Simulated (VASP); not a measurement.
A convergence study with VASP on Re (hcp): a few settings are varied, all else stays as given below, so the limit is that of these other settings. The cell's lengths are 1 % over those of the tabulated start and one atom is moved, so it is off equilibrium.

```xyz
2
Lattice="1.3938 -2.4141 0.0000 1.3938 2.4141 0.0000 0.0000 0.0000 4.5046" Properties=species:S:1:pos:R:3 pbc="T T T"
Re     1.3938     0.8047     1.1261
Re     1.4544    -0.8047     3.3784
```

Level of theory: PBE GGA, VASP's PBE PAW potentials (set 64) (plane waves; VASP). The last row used: LREAL = Auto, 500 eV cut-off, 13×13×7 Γ-centred mesh, first-order Methfessel-Paxton smearing of 0.10 eV, potentials Re.

| setting | E (eV/atom) | pressure (GPa) | largest force (eV/Å) | plane waves |
|---|---|---|---|---|
| ENCUT = 300, LREAL = .FALSE., PREC = Normal | -12.3985 | -7.38 | 0.252 | 373 |
| ENCUT = 400, LREAL = .FALSE., PREC = Normal | -12.4163 | -5.50 | 0.257 | 568 |
| ENCUT = 500, LREAL = .FALSE., PREC = Normal | -12.4171 | -5.51 | 0.257 | 782 |
| ENCUT = 600, LREAL = .FALSE., PREC = Normal | -12.4186 | -5.41 | 0.258 | 1032 |
| ENCUT = 500, LREAL = .FALSE., PREC = Accurate | -12.4171 | -5.51 | 0.257 | 782 |
| ENCUT = 600, LREAL = .FALSE., PREC = Accurate | -12.4186 | -5.41 | 0.258 | 1032 |
| ENCUT = 300, LREAL = Auto, PREC = Normal | -12.3985 | -7.54 | 0.254 | 373 |
| ENCUT = 400, LREAL = Auto, PREC = Normal | -12.4175 | -5.75 | 0.257 | 568 |
| ENCUT = 500, LREAL = Auto, PREC = Normal | -12.4162 | -5.52 | 0.256 | 782 |
| ENCUT = 300, LREAL = Auto, PREC = Accurate | -12.3990 | -7.37 | 0.252 | 373 |
| ENCUT = 400, LREAL = Auto, PREC = Accurate | -12.4155 | -5.46 | 0.263 | 568 |
| ENCUT = 500, LREAL = Auto, PREC = Accurate | -12.4166 | -5.50 | 0.257 | 782 |

Left out are rungs that failed or repeat a setting and relaxations that didn't move; long series are thinned to 24 rows.

The compound is Re in the hcp structure. The cell was not relaxed at this level, it is distorted from the ideal structure.
